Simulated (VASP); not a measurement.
A free stack of n layers of Bi2Te3, relaxed with PBE-D3(BJ): the PBE-D3(BJ) gap on the k-mesh (VASP, PAW, no spin-orbit coupling; a mesh can miss an indirect minimum) against n. Fit it as a straight line in 1/n.

```tsv
n	gap (eV)
1	1.06
2	0.57
3	0.46
4	0.40
```

Task: Fit the rows as the text says and predict the value at 5.

Result: The slope is 0.89 eV and the intercept, the limit of this form for large n, 0.16 eV. The line misses the rows by up to 0.03 and gives 0.34 at 5. The run gave 0.36, +0.02 from the line.

Runs of the series that failed, ran out of time, didn't relax or are held back are left out.

The cell is a sheet or thin cut with vacuum, built from Bi2Te3 (tetradymite).
